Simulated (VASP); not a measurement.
Calculation: PBE GGA, VASP's PBE PAW potentials (set 64) (plane waves; VASP).

The input files of a VASP run:

File POSCAR:
```
Mg31FO31
8.4869590
  1.0000000019   0.0000000000   0.0000000000
  0.0000000000   1.0000000019   0.0000000000
  0.0000000000   0.0000000000   1.0000000019
Mg O F
31 31 1
direct
  0.5001324579   0.0001617220   0.9973635838
  0.7443412627   0.2558179367   0.9998249346
  0.7507244374   0.0000115084   0.2491267590
  0.0001572242   0.9999390989   0.9993999684
  0.2563241226   0.2559892369   0.0003346240
  0.7440284273   0.7438503255   0.9998846550
  0.2492939966   0.9999245364   0.2494097498
  0.5000872565   0.2437568737   0.2449242179
  0.7564630414   0.4998129055   0.2441116414
  0.4999805152   0.9999266465   0.5023577942
  0.7492412926   0.2508961198   0.5000619228
  0.7495284236   0.9998530016   0.7506134923
  0.0002716271   0.4997624760   0.9970196699
  0.2561094872   0.7439475442   0.0003102171
  0.0001514996   0.2491204378   0.2492084206
  0.2435514965   0.5000146172   0.2447374598
  0.4999995027   0.7563174340   0.2445658355
  0.9999872713   0.9999090034   0.5006668184
  0.2508893675   0.2508846244   0.5003103701
  0.4999757322   0.5001207404   0.5057318024
  0.7490785249   0.7489709862   0.4999456652
  0.2505883996   0.9999919359   0.7509169452
  0.5001625338   0.2551805081   0.7568011483
  0.7449643578   0.4999528801   0.7565714011
  0.9998876497   0.7506832011   0.2491119846
  0.9999961737   0.4999975860   0.5021445633
  0.2508521441   0.7490976414   0.5002628026
  0.0002375378   0.2503429721   0.7507168642
  0.2553217003   0.4999359827   0.7568830795
  0.5000050711   0.7448081029   0.7570103184
  0.0001035336   0.7494597261   0.7507782629
  0.7474615984   0.2526890810   0.2493725555
  0.0000519384   0.4998908289   0.2518973336
  0.0000962262   0.2500133733   0.4995144639
  0.2527317730   0.2526350822   0.2496461313
  0.7472442338   0.7470545616   0.2491763350
  0.9999602314   0.9999201498   0.2503959668
  0.5000263016   0.2515595686   0.4969036324
  0.7485069404   0.4999464619   0.4965133055
  0.9999494829   0.7498832505   0.4994590036
  0.7492820824   0.2507947754   0.7503597587
  0.0002065963   0.4999182718   0.7478847917
  0.0002193342   0.2483732927   0.0003669378
  0.2526427635   0.7473551594   0.2495281864
  0.5000817881   0.0000382884   0.2521445939
  0.2514449486   0.5000539865   0.4969378132
  0.4999886757   0.7485169463   0.4968092952
  0.7499091730   0.9998946448   0.4993607754
  0.2510862162   0.2508778701   0.7506510660
  0.5001185718   0.5000198889   0.7398602486
  0.7491089398   0.7490267136   0.7504049450
  0.0001232008   0.9998899780   0.7496484613
  0.5003303738   0.2369626918   0.0018577701
  0.7635942981   0.4998772464   0.0012664231
  0.0001888268   0.7514241922   0.0004252458
  0.2500825327   0.9999165635   0.4996521092
  0.2509934457   0.7491213249   0.7506909854
  0.5000331721   0.0000894538   0.7481258440
  0.2369684966   0.4998663507   0.0018385089
  0.5000404219   0.7633760387   0.0017707452
  0.7515563337   0.9999233204   0.0003547354
  0.2487425780   0.0001889108   0.0006790843
  0.4995354356   0.5000034218   0.2613979754
```

INCAR:
```
ISPIN=2
EDIFF=1E-6
SIGMA=0.05   # width (eV)
ENCUT=400
ALGO=Fast
MAGMOM=63*0.0476
LASPH=.TRUE.   # aspherical one-centre terms
LREAL=Auto   # projection in real space or not
LHYPERFINE=.TRUE.
LCHARG=.FALSE.
GGA=PE   # PBE
SYSTEM=Mg31FO31
ISYM=0
NELMIN=4
LWAVE=.FALSE.
NELM=100   # most electronic steps
NUPDOWN=3
PREC=Normal
ISMEAR=0   # Gaussian
LORBIT=11   # lm-projected
```

File KPOINTS:
```
Automatic mesh
0
Gamma
1 1 1
0 0 0
```

POTCAR, in this order: Mg O F (PBE.64 set). Program: vasp_gam. Read from the step before: WAVECAR.

The resulting files:

### OSZICAR
```
       N       E                     dE             d eps       ncg     rms          rms(c)
DAV:   1    -0.367159807771E+03   -0.36716E+03   -0.18149E-04   824   0.257E-02    0.605E-02
RMM:   2    -0.367159824862E+03   -0.17091E-04   -0.32034E-04   741   0.302E-02    0.123E-01
RMM:   3    -0.367159778786E+03    0.46076E-04   -0.11392E-04   641   0.220E-02    0.258E-02
RMM:   4    -0.367159782581E+03   -0.37954E-05   -0.26341E-05   653   0.103E-02    0.407E-03
RMM:   5    -0.367159784948E+03   -0.23670E-05   -0.38671E-06   514   0.407E-03    0.348E-03
RMM:   6    -0.367159785154E+03   -0.20596E-06   -0.11180E-06   371   0.176E-03
   1 F= -.36715979E+03 E0= -.36713993E+03  d E =-.397039E-01  mag=     3.0000
```

OUTCAR:
```
------------------------ aborting loop because EDIFF is reached ----------------------------------------
  FORCE on cell =-STRESS in cart. coord.  units (eV):
  Direction    XX          YY          ZZ          XY          YZ          ZX
  --------------------------------------------------------------------------------------
  Total       -7.7716175     -7.7957239     -9.6938666     -0.0180413      0.0023052     -0.0210433
  in kB      -20.3688114    -20.4319924    -25.4068782     -0.0472847      0.0060417     -0.0551529
  external PRESSURE =     -22.0692273 kB  Pullay stress =       0.0000000 kB
  volume of cell :      611.30
      direct lattice vectors                 reciprocal lattice vectors
     8.486959016  0.000000000  0.000000000     0.117827834  0.000000000  0.000000000
     0.000000000  8.486959016  0.000000000     0.000000000  0.117827834  0.000000000
     0.000000000  0.000000000  8.486959016     0.000000000  0.000000000  0.117827834
 POSITION                                       TOTAL-FORCE (eV/Angst)
 -----------------------------------------------------------------------------------
      4.24460      0.00137      8.46458        -0.000682     -0.008423     -0.013216
      6.31719      2.17112      8.48547        -0.004912      0.003967      0.003936
      6.37137      0.00010      2.11433         0.005472     -0.004369      0.003789
      0.00133      8.48644      8.48187        -0.002479      0.000932     -0.009298
      2.17541      2.17257      0.00284        -0.004520      0.001297     -0.008973
      6.31454      6.31303      8.48598        -0.002648     -0.000072     -0.001367
      2.11575      8.48632      2.11673        -0.002669      0.003292     -0.001165
      4.24422      2.06875      2.07866         0.000448     -0.003558     -0.012556
      6.42007      4.24189      2.07177        -0.004567      0.003718      0.015793
      4.24331      8.48634      4.26349         0.003343      0.001819     -0.002468
      6.35878      2.12935      4.24401        -0.005254     -0.001247     -0.000104
      6.36122      8.48571      6.37043         0.003481      0.003544      0.004890
      0.00231      4.24146      8.46167        -0.002158      0.006085     -0.004133
      2.17359      6.31385      0.00263         0.002781     -0.000927     -0.010324
      0.00129      2.11427      2.11502        -0.002774      0.001336      0.002051
      2.06701      4.24360      2.07708         0.008350     -0.002500      0.001905
      4.24348      6.41884      2.07562         0.001073      0.000688      0.005713
      8.48685      8.48619      4.24914         0.001330      0.000437     -0.005647
      2.12929      2.12925      4.24611         0.004492      0.000405     -0.003258
      4.24327      4.24450      4.29213         0.001995     -0.005704     -0.011528
      6.35740      6.35649      4.24302         0.000161      0.003385      0.003405
      2.12673      8.48689      6.37300         0.000822     -0.000402     -0.001500
      4.24486      2.16571      6.42294        -0.001402      0.006893      0.004649
      6.32248      4.24308      6.42099        -0.004388     -0.001989      0.007105
      8.48601      6.37102      2.11420         0.004754      0.002071      0.005038
      8.48693      4.24346      4.26168         0.001580     -0.002596      0.002119
      2.12897      6.35756      4.24571         0.002371     -0.000130     -0.003264
      0.00202      2.12465      6.37130        -0.003874      0.004264      0.000857
      2.16690      4.24294      6.42364         0.003391      0.002914      0.003054
      4.24352      6.32116      6.42472         0.001834     -0.005709     -0.004061
      0.00088      6.36063      6.37182        -0.000644     -0.000793     -0.002254
      6.34368      2.14456      2.11641         0.000249     -0.005905      0.001638
      0.00044      4.24255      2.13784         0.000033      0.002641      0.002026
      0.00082      2.12185      4.23936        -0.000780     -0.002386      0.002703
      2.14492      2.14410      2.11874        -0.003192     -0.003412     -0.000271
      6.34183      6.34022      2.11475         0.007773      0.012160      0.010053
      8.48662      8.48628      2.12510         0.003245     -0.000001     -0.001048
      4.24370      2.13498      4.21720         0.002683     -0.004218     -0.005120
      6.35255      4.24303      4.21389         0.001799      0.000908      0.004401
      8.48653      6.36423      4.23889         0.001514      0.000150      0.003276
      6.35913      2.12848      6.36827        -0.002646      0.001609      0.003406
      0.00175      4.24279      6.34727        -0.003349      0.002177      0.010690
      0.00186      2.10793      0.00311        -0.003477      0.008172     -0.000179
      2.14417      6.34277      2.11774        -0.001948      0.001514      0.002300
      4.24417      0.00032      2.13994        -0.001219      0.000069     -0.003868
      2.13400      4.24394      4.21749         0.002161     -0.002389     -0.006027
      4.24338      6.35263      4.21640         0.000566     -0.000335     -0.002914
      6.36445      8.48606      4.23805         0.003609      0.002223      0.009095
      2.13096      2.12919      6.37074        -0.001542     -0.000296     -0.000231
      4.24449      4.24365      6.27916        -0.000317     -0.001535     -0.001993
      6.35766      6.35696      6.36866         0.002593      0.001188      0.003418
      0.00105      8.48603      6.36224        -0.001976      0.001062     -0.008589
      4.24628      2.01109      0.01577        -0.007903     -0.013850     -0.000004
      6.48059      4.24244      0.01075        -0.005330      0.000737      0.017385
      0.00160      6.37731      0.00361        -0.003924     -0.006537     -0.005431
      2.12244      8.48625      4.24053        -0.000358      0.003209      0.001024
      2.13017      6.35776      6.37108        -0.000514     -0.003582     -0.000420
      4.24376      0.00076      6.34931         0.003662     -0.003856      0.003681
      2.01114      4.24235      0.01560        -0.009542      0.008312     -0.001945
      4.24382      6.47874      0.01503         0.000117      0.000637      0.000351
      6.37843      8.48631      0.00301        -0.003476      0.002427     -0.002571
      2.11107      0.00160      0.00576        -0.000367     -0.008492     -0.010082
      4.23954      4.24351      2.21847         0.017148     -0.001028      0.006058
 -----------------------------------------------------------------------------------
    total drift:                                0.006366     -0.012197      0.003194
  FREE ENERGIE OF THE ION-ELECTRON SYSTEM (eV)
  ---------------------------------------------------
  free  energy   TOTEN  =      -367.1597851540 eV

  energy  without entropy=     -367.1200812732  energy(sigma->0) =     -367.13993321

 total charge

# of ion       s       p       d       tot
------------------------------------------
    1        0.160   0.187   0.085   0.431
    2        0.149   0.170   0.074   0.393
    3        0.150   0.169   0.073   0.391
    4        0.150   0.172   0.076   0.398
    5        0.149   0.170   0.074   0.394
    6        0.149   0.170   0.074   0.393
    7        0.150   0.169   0.073   0.392
    8        0.152   0.170   0.074   0.396
    9        0.152   0.170   0.074   0.396
   10        0.150   0.171   0.074   0.396
   11        0.150   0.170   0.074   0.393
   12        0.149   0.169   0.073   0.391
   13        0.160   0.187   0.085   0.432
   14        0.149   0.170   0.074   0.393
   15        0.150   0.169   0.073   0.392
   16        0.152   0.170   0.074   0.397
   17        0.152   0.170   0.074   0.396
   18        0.150   0.171   0.074   0.396
   19        0.150   0.170   0.074   0.393
   20        0.157   0.182   0.081   0.420
   21        0.150   0.170   0.074   0.393
...
```
(Selected blocks of OUTCAR.)

At this cut-off the stress carries a Pulay error, which pulls relaxed volumes low.  The supercell is sampled at Γ alone, which is coarse: total energies, pressure and levels can be off, energies of defects by several tenths of an eV.

The cell is a supercell with a defect, built from MgO (rock salt): F_O-vac_Mg, neutral (fluorine on an oxygen site beside a magnesium vacancy).  NUPDOWN=3 holds it in an excited state with three unpaired electrons: the highest filled spin-up level, at 7.26 eV, lies far above the lowest empty spin-down level, at 2.85 eV.  The defect leaves one hole in the valence band, so its ground state should have one unpaired electron, and the energy, forces and stress here aren't those of the ground state.
